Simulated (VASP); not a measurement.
OSZICAR of a VASP run on Mo27Se54:

**OSZICAR**
```
       N       E                     dE             d eps       ncg     rms          rms(c)
DAV:   1     0.346429187501E+04    0.34643E+04   -0.19916E+05   584   0.123E+03
DAV:   2    -0.818504903104E+02   -0.35461E+04   -0.34090E+04   748   0.283E+02
DAV:   3    -0.542777605496E+03   -0.46093E+03   -0.45349E+03   760   0.897E+01
DAV:   4    -0.564132936061E+03   -0.21355E+02   -0.21211E+02   752   0.207E+01
DAV:   5    -0.565113133635E+03   -0.98020E+00   -0.97680E+00   880   0.376E+00    0.787E+01
RMM:   6    -0.548405215482E+03    0.16708E+02   -0.27555E+02   669   0.170E+01    0.229E+01
RMM:   7    -0.538570600345E+03    0.98346E+01   -0.10200E+02   612   0.113E+01    0.233E+01
RMM:   8    -0.534677742223E+03    0.38929E+01   -0.16283E+01   590   0.625E+00    0.382E+00
RMM:   9    -0.535163723509E+03   -0.48598E+00   -0.12244E+01   664   0.302E+00    0.310E+00
RMM:  10    -0.534835588782E+03    0.32813E+00   -0.10053E+00   599   0.137E+00    0.134E+00
RMM:  11    -0.534841417329E+03   -0.58285E-02   -0.79293E-01   671   0.825E-01    0.594E-01
RMM:  12    -0.534855489757E+03   -0.14072E-01   -0.13355E-01   717   0.345E-01    0.561E-01
RMM:  13    -0.534852993576E+03    0.24962E-02   -0.20720E-02   642   0.148E-01    0.434E-01
RMM:  14    -0.534849738164E+03    0.32554E-02   -0.10301E-02   686   0.106E-01    0.181E-01
RMM:  15    -0.534849436118E+03    0.30205E-03   -0.73408E-03   730   0.681E-02    0.460E-02
RMM:  16    -0.534849527064E+03   -0.90946E-04   -0.12965E-03   729   0.336E-02    0.325E-02
RMM:  17    -0.534849507423E+03    0.19641E-04   -0.15875E-04   565   0.162E-02    0.172E-02
RMM:  18    -0.534849509912E+03   -0.24892E-05   -0.10338E-04   537   0.874E-03    0.521E-03
RMM:  19    -0.534849508918E+03    0.99434E-06   -0.10105E-05   341   0.425E-03
   1 F= -.53484951E+03 E0= -.53484951E+03  d E =-.534850E+03
       N       E                     dE             d eps       ncg     rms          rms(c)
DAV:   1    -0.538900669084E+03   -0.40512E+01   -0.34893E+02   656   0.258E+01    0.141E+01
RMM:   2    -0.540236208779E+03   -0.13355E+01   -0.18076E+01   584   0.641E+00    0.685E+00
RMM:   3    -0.540465912878E+03   -0.22970E+00   -0.21835E+00   614   0.237E+00    0.475E+00
RMM:   4    -0.540484712537E+03   -0.18800E-01   -0.38170E-01   618   0.962E-01    0.649E-01
RMM:   5    -0.540488055612E+03   -0.33431E-02   -0.10504E-01   659   0.470E-01    0.412E-01
RMM:   6    -0.540489458770E+03   -0.14032E-02   -0.22532E-02   723   0.196E-01    0.285E-01
RMM:   7    -0.540489420193E+03    0.38577E-04   -0.45252E-03   650   0.882E-02    0.401E-02
RMM:   8    -0.540489412351E+03    0.78418E-05   -0.11579E-03   673   0.450E-02    0.263E-02
RMM:   9    -0.540489453677E+03   -0.41326E-04   -0.44511E-04   692   0.216E-02    0.250E-02
RMM:  10    -0.540489453242E+03    0.43515E-06   -0.74776E-05   527   0.114E-02
   2 F= -.54048945E+03 E0= -.54048945E+03  d E =-.563994E+01
       N       E                     dE             d eps       ncg     rms          rms(c)
DAV:   1    -0.540870787255E+03   -0.38133E+00   -0.84512E+01   656   0.127E+01    0.648E+00
RMM:   2    -0.541175376908E+03   -0.30459E+00   -0.41939E+00   585   0.312E+00    0.387E+00
RMM:   3    -0.541227763032E+03   -0.52386E-01   -0.49876E-01   601   0.114E+00    0.245E+00
RMM:   4    -0.541233149552E+03   -0.53865E-02   -0.81743E-02   615   0.445E-01    0.221E-01
RMM:   5    -0.541234897618E+03   -0.17481E-02   -0.21024E-02   684   0.202E-01    0.167E-01
RMM:   6    -0.541235153202E+03   -0.25558E-03   -0.37876E-03   706   0.813E-02    0.161E-01
RMM:   7    -0.541235065603E+03    0.87598E-04   -0.54053E-04   621   0.353E-02    0.817E-02
RMM:   8    -0.541235061963E+03    0.36403E-05   -0.27000E-04   609   0.242E-02    0.118E-02
RMM:   9    -0.541235076110E+03   -0.14147E-04   -0.78031E-05   521   0.121E-02    0.261E-02
RMM:  10    -0.541235071717E+03    0.43938E-05   -0.20631E-05   357   0.619E-03
   3 F= -.54123507E+03 E0= -.54123507E+03  d E =-.638556E+01
```

### Question
Which electronic solver shows in the log?

### Answer
It is blocked Davidson (ALGO = Normal, or the opening steps of other solvers) and then RMM-DIIS (ALGO = Fast or VeryFast). The INCAR had ALGO = Fast.

### Question
Can the final energy be trusted as converged?

### Answer
Self-consistency was reached. It stopped with EDIFF = 1E-5, NELM = 100, NSW = 20 and EDIFFG = -0.03 after 3 ionic steps (PBE GGA, plane waves, VASP's PBE PAW potentials (set 64)). The supercell is sampled at Γ alone, which is coarse: total energies, pressure and levels can be off, energies of defects by several tenths of an eV.

The cell is a supercell, built from a database entry that may be metastable or hypothetical.
